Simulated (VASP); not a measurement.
A run of VASP 6.6.1 is set up as follows.

File INCAR:

```
PREC = Accurate
ENCUT = 520
EDIFF = 1E-7
ISMEAR = 0
SIGMA = 0.1
LREAL = F
LASPH = T
NELM = 100
ALGO = Fast
ISIF = 2
LWAVE = F
LCHARG = T
LDIPOL = T
IDIPOL = 3
DIPOL = 0.5 0.5 0.500
GGA = PE
IVDW = 12
LELF = T
LVHAR = T
LVACPOTAV = T
NBANDS = 18
```

The input KPOINTS:

```
regular mesh
0
Gamma
  15 15 1
```

Contents of POSCAR:

```
IrSeS
1.0
    3.3302911578      0.0000000000      0.0000000000
   -1.6651455789      2.8841167446      0.0000000000
    0.0000000000      0.0000000000     32.0000000000
Ir S Se
1 1 1
Direct
    0.0000000000      0.0000000000      0.5062970628
    0.3333333333      0.6666666667      0.5451282350
    0.3333333333      0.6666666667      0.4485747023
```

Potentials or basis: VASP PAW PBE potentials, release 64 (Ir, S, Se).

Command:

```bash
$ cat potpaw_PBE.64/Ir/POTCAR potpaw_PBE.64/S/POTCAR potpaw_PBE.64/Se/POTCAR > POTCAR
$ mpirun -np 1 vasp_std > vasp.out
```

Q: What does it give for the dispersion energy per atom?

A: -0.306 eV.

Q: Predict the largest force.

A: 0.046 eV/Å.

Q: Estimate the band gap on the k mesh.

A: None (metal or under the smearing width).

Q: What does it give for the work function of the lower face?

A: 5.04 eV.

Forces on the atoms (eV/Å):
```
Ir   0.000  0.000 -0.033
S    0.000  0.000  0.046
Se   0.000  0.000 -0.013
```

The run has no spin-orbit coupling, so splittings on Ir are missing.

Time and hardware: the PBE+D3(BJ) single point behind this (3 atoms in its input) took 4.2 min of wall time on one MPI rank of Intel Xeon Platinum 8488C (Sapphire Rapids). The host was shared with other jobs.
